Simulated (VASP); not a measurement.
Level of theory: PBE GGA, VASP's PBE PAW potentials (set 64) (plane waves; VASP).

VASP input:

### INCAR
```
SYSTEM  =  Cs
PREC  =  Accurate; ENCUT  =  500; LREAL  =  F
LASPH  =  T
EDIFF  =  1E-6; NELM  =  100; ALGO  =  Normal
LMAXMIX  =  4
ISMEAR  =  1; SIGMA  =  0.1
GGA  =  PE
IBRION  =  2; NSW  =  40; ISIF  =  3
EDIFFG  =  -0.02; PSTRESS  =  50
LWAVE  =  F; LCHARG  =  F
```

### POSCAR
```
Cs
1
   -3.0731853690     3.0731853690     3.0731853690
    3.0731853690    -3.0731853690     3.0731853690
    3.0731853690     3.0731853690    -3.0731853690
Cs
1
Direct
  0.0000000000   0.0000000000   0.0000000000
```

KPOINTS:
```
Automatic mesh
0
gamma
 9 9 9
0 0 0
```

POTCAR, in this order: Cs_sv (PBE.64 set). Program: vasp_std.

Output of the run:

### OSZICAR
```
       N       E                     dE             d eps       ncg     rms          rms(c)
DAV:   1     0.534921637011E+02    0.53492E+02   -0.28632E+03   560   0.754E+02
DAV:   2     0.386050684008E+01   -0.49632E+02   -0.48570E+02   776   0.118E+02
DAV:   3    -0.791667660105E+00   -0.46522E+01   -0.46522E+01   576   0.451E+01
DAV:   4    -0.850759279286E+00   -0.59092E-01   -0.59092E-01  1072   0.630E+00
DAV:   5    -0.850842154926E+00   -0.82876E-04   -0.82876E-04   704   0.129E-01    0.131E-01
DAV:   6    -0.851398352816E+00   -0.55620E-03   -0.14536E-03   992   0.222E-01    0.906E-02
DAV:   7    -0.852395364212E+00   -0.99701E-03   -0.37527E-03   656   0.371E-01    0.366E-02
DAV:   8    -0.852493553342E+00   -0.98189E-04   -0.13669E-04   848   0.912E-02    0.428E-03
DAV:   9    -0.852495298689E+00   -0.17453E-05   -0.35147E-06   944   0.114E-02    0.283E-03
DAV:  10    -0.852494678743E+00    0.61995E-06   -0.88225E-07   800   0.560E-03
   1 F= 0.27706501E+01 E0= 0.27709958E+01  d E =0.277065E+01
       N       E                     dE             d eps       ncg     rms          rms(c)
DAV:   1    -0.211559538248E+02   -0.20303E+02   -0.50479E+02   560   0.180E+02    0.196E+01
DAV:   2    -0.476959163484E+01    0.16386E+02   -0.28922E+01   600   0.295E+01    0.913E+00
DAV:   3    -0.580117000357E+00    0.41895E+01   -0.16931E+01   560   0.246E+01    0.266E+00
DAV:   4    -0.544877067563E+00    0.35240E-01   -0.19170E-01   584   0.424E+00    0.136E+00
DAV:   5    -0.547588489819E+00   -0.27114E-02   -0.26478E-02   656   0.136E+00    0.307E-01
DAV:   6    -0.547179590009E+00    0.40890E-03   -0.59650E-04   720   0.206E-01    0.877E-02
DAV:   7    -0.547178292954E+00    0.12971E-05   -0.27870E-05   768   0.572E-02    0.103E-02
DAV:   8    -0.547181962300E+00   -0.36693E-05   -0.39865E-06   688   0.131E-02    0.237E-03
DAV:   9    -0.547181379646E+00    0.58265E-06   -0.60728E-07   424   0.507E-03
   2 F= 0.14908139E+01 E0= 0.14900433E+01  d E =-.127984E+01
       N       E                     dE             d eps       ncg     rms          rms(c)
DAV:   1    -0.164214581702E+01   -0.10950E+01   -0.28254E+01   560   0.368E+01    0.471E+00
DAV:   2    -0.637360386253E+00    0.10048E+01   -0.15117E+00   576   0.743E+00    0.213E+00
DAV:   3    -0.362715031526E+00    0.27465E+00   -0.10460E+00   600   0.616E+00    0.462E-01
DAV:   4    -0.361587658148E+00    0.11274E-02   -0.60521E-03   584   0.771E-01    0.227E-01
DAV:   5    -0.361747587509E+00   -0.15993E-03   -0.72432E-04   704   0.208E-01    0.485E-02
DAV:   6    -0.361733006029E+00    0.14581E-04   -0.78990E-06   696   0.306E-02    0.104E-02
DAV:   7    -0.361729689736E+00    0.33163E-05   -0.96264E-07   488   0.103E-02    0.297E-03
DAV:   8    -0.361730541041E+00   -0.85131E-06   -0.10476E-07   344   0.273E-03
   3 F= 0.13969935E+01 E0= 0.13966468E+01  d E =-.137366E+01
       N       E                     dE             d eps       ncg     rms          rms(c)
DAV:   1    -0.594159362747E+01   -0.55799E+01   -0.13918E+02   560   0.874E+01    0.105E+01
DAV:   2    -0.110900866616E+01    0.48326E+01   -0.72196E+00   560   0.157E+01    0.482E+00
DAV:   3     0.170139540885E+00    0.12791E+01   -0.48502E+00   576   0.133E+01    0.119E+00
DAV:   4     0.177610590070E+00    0.74710E-02   -0.37649E-02   576   0.194E+00    0.532E-01
DAV:   5     0.176620649052E+00   -0.98994E-03   -0.38924E-03   600   0.497E-01    0.146E-01
DAV:   6     0.176657736054E+00    0.37087E-04   -0.47284E-05   720   0.845E-02    0.242E-02
DAV:   7     0.176661323037E+00    0.35870E-05   -0.31450E-06   808   0.214E-02    0.474E-03
DAV:   8     0.176659678892E+00   -0.16441E-05   -0.38454E-07   344   0.645E-03    0.937E-04
DAV:   9     0.176659870585E+00    0.19169E-06   -0.19581E-08   328   0.139E-03
   4 F= 0.14557573E+01 E0= 0.14575819E+01  d E =-.131489E+01
       N       E                     dE             d eps       ncg     rms          rms(c)
DAV:   1    -0.221442037657E+01   -0.23911E+01   -0.42939E+01   560   0.403E+01    0.576E+00
DAV:   2    -0.648300361325E+00    0.15661E+01   -0.21882E+00   560   0.100E+01    0.266E+00
DAV:   3    -0.178794342078E+00    0.46951E+00   -0.19010E+00   584   0.858E+00    0.479E-01
DAV:   4    -0.177125274381E+00    0.16691E-02   -0.68825E-03   576   0.729E-01    0.285E-01
DAV:   5    -0.176649841154E+00    0.47543E-03   -0.21575E-03   616   0.335E-01    0.611E-02
DAV:   6    -0.176622243790E+00    0.27597E-04   -0.13943E-04   656   0.857E-02    0.146E-02
DAV:   7    -0.176626796568E+00   -0.45528E-05   -0.30557E-06   680   0.183E-02    0.372E-03
DAV:   8    -0.176626161866E+00    0.63470E-06   -0.29317E-07   280   0.464E-03
   5 F= 0.13758063E+01 E0= 0.13761884E+01  d E =-.139484E+01
       N       E                     dE             d eps       ncg     rms          rms(c)
DAV:   1    -0.229819684009E+00   -0.53193E-01   -0.46584E-01   560   0.451E+00    0.610E-01
DAV:   2    -0.212766899009E+00    0.17053E-01   -0.24895E-02   560   0.101E+00    0.277E-01
DAV:   3    -0.207965220913E+00    0.48017E-02   -0.18823E-02   584   0.842E-01    0.527E-02
DAV:   4    -0.207937565683E+00    0.27655E-04   -0.69379E-05   576   0.842E-02    0.306E-02
DAV:   5    -0.207928434746E+00    0.91309E-05   -0.19284E-05   624   0.324E-02    0.679E-03
DAV:   6    -0.207929198434E+00   -0.76369E-06   -0.40297E-07   400   0.557E-03
   6 F= 0.13751097E+01 E0= 0.13749320E+01  d E =-.139554E+01
```

File OUTCAR:
```
------------------------ aborting loop because EDIFF is reached ----------------------------------------
  FORCE on cell =-STRESS in cart. coord.  units (eV):
  Direction    XX          YY          ZZ          XY          YZ          ZX
  --------------------------------------------------------------------------------------
  Total        1.5985384      1.5985384      1.5985384      0.0000000     -0.0000000      0.0000000
  in kB       50.4895467     50.4895467     50.4895467      0.0000000     -0.0000000      0.0000000
  external PRESSURE =       0.4895467 kB  Pullay stress =      50.0000000 kB
  volume of cell :       50.73
      direct lattice vectors                 reciprocal lattice vectors
    -2.331975918  2.331975918  2.331975918     0.000000000  0.214410447  0.214410447
     2.331975918 -2.331975918  2.331975918     0.214410447  0.000000000  0.214410447
     2.331975918  2.331975918 -2.331975918     0.214410447  0.214410447  0.000000000
 POSITION                                       TOTAL-FORCE (eV/Angst)
 -----------------------------------------------------------------------------------
      0.00000     -0.00000      0.00000        -0.000000     -0.000000     -0.000000
 -----------------------------------------------------------------------------------
    total drift:                                0.000000      0.000000      0.000000
  FREE ENERGIE OF THE ION-ELECTRON SYSTEM (eV)
  ---------------------------------------------------
  free  energy   TOTEN  =        -0.2079291984 eV

  energy  without entropy=       -0.2084623028  energy(sigma->0) =       -0.20810690
  enthalpy is  TOTEN    =         1.3751097386 eV   P V=        1.5830389370

 reached required accuracy - stopping structural energy minimisation
```
(Selected blocks of OUTCAR.)

### CONTCAR
```
Cs
   1.00000000000000
    -2.3319759182856235    2.3319759182856235    2.3319759182856235
     2.3319759182856235   -2.3319759182856235    2.3319759182856235
     2.3319759182856235    2.3319759182856235   -2.3319759182856235
  Cs
     1
Direct
     0.0000000000000000    0.0000000000000000    0.0000000000000000
```

Energy and stress use the plane-wave basis of the starting cell.

The compound is Cs in the bcc structure. This run relaxes it under an external pressure of 5 GPa, where bcc is a hypothetical phase: real caesium leaves it for other structures at lower pressure. Symmetry was kept, so distortions that lower it aren't found.
